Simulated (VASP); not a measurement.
Write the native input for VASP 6.6.1 that does the following.

```yaml
Task: single point
Functional: PBEsol
Potentials_or_basis: VASP PAW PBE potentials, release 64 (Zn, O, P)
Cutoff: 520 eV
k_mesh: 1 × 1 × 2
Occupations: fermi-dirac, width 0.05 eV
Spin: collinear spin
Starting_moments: "[0.22, 0.0, 0.22, 0.22, 0.0, 0.22, 0.0, 0.0, 0.0, 0.0, 0.0, 0.0, 0.0, 0.0, 0.0, 0.22] μB"
Dipole_correction: no
Further_INCAR_settings: LREAL = Auto; ALGO = Normal; EDIFF = 1e-07; NBANDS = 90
```

The structure of Zn8PO7 (a cell with a defect) lies in POSCAR:

```
Zn8PO7
1.0
    6.4598480000      0.0000000000      0.0000000000
    0.0000000000      5.5943930000      0.0000000000
    0.0000000000      0.0000000000      5.2145190000
Zn O P
8 7 1
Direct
    0.2838480000      0.1819970000      0.4853850000
    0.9695610000      0.6367860000      0.5150170000
    0.7531720000      0.1996400000      0.4970640000
    0.4983040000      0.6756790000      0.5022000000
    0.9870380000      0.3229530000      0.9991030000
    0.5008820000      0.3598760000      0.0059590000
    0.2591810000      0.8403140000      0.9959000000
    0.7517650000      0.8349740000      0.9966920000
    0.9910380000      0.3233410000      0.3906720000
    0.2602940000      0.7995290000      0.4074650000
    0.7139910000      0.8271230000      0.3698850000
    0.2456760000      0.1503110000      0.8943730000
    0.0100630000      0.6870830000      0.8521510000
    0.7369200000      0.1643360000      0.8939760000
    0.5107350000      0.6686790000      0.8841110000
    0.5150730000      0.3354130000      0.3910090000
```

These files were run (other wordings do the same):

INCAR

```
PREC = Accurate
ENCUT = 520
EDIFF = 1E-7
ISMEAR = -1
SIGMA = 0.05
LREAL = Auto
LASPH = T
NELM = 150
ALGO = Normal
ISIF = 2
LWAVE = F
LCHARG = F
ISPIN = 2
MAGMOM = 0.22 0 0.22 0.22 0 0.22 0 0 0 0 0 0 0 0 0 0.22
LORBIT = 11
GGA = PS
NBANDS = 90
```

KPOINTS

```
Automatic mesh
0
Gamma
  1 1 2
```

Potentials or basis: VASP PAW PBE potentials, release 64 (Zn, O, P).

The run is started by

```console
$ cat potpaw_PBE.64/Zn/POTCAR potpaw_PBE.64/O/POTCAR potpaw_PBE.64/P/POTCAR > POTCAR
$ mpirun -np 1 vasp_std > vasp.out
```

It gave:

The pressure is 24.1 GPa and the largest force is 12.712 eV/Å. The band gap on the k mesh is 0.36 eV. The net moment is 0.97 μB per cell. The site moments are Zn +0.04, +0.01, +0.06, +0.13, +0.00 (each value once); O +0.04, +0.16, +0.17, +0.00, +0.01, +0.03 (each value once); P +0.18 μB and the valence electrons inside the program's atomic spheres are Zn 11.16, 10.93, 11.37, 11.39, 10.78, 11.13, 10.90, 10.92; O 5.05, 4.96, 4.99, 5.00, 5.01, 5.04 (each value once); P 2.98.

Caveat: the k points lie up to 1.12 Å⁻¹ apart; the PAW data sets were made with another functional, which shifts forces and pressure a little.

It took 2.3 min on 1 thread of Intel(R) Xeon(R) 6975P-C (Granite Rapids), on a shared host, peak memory 0.32 GiB.
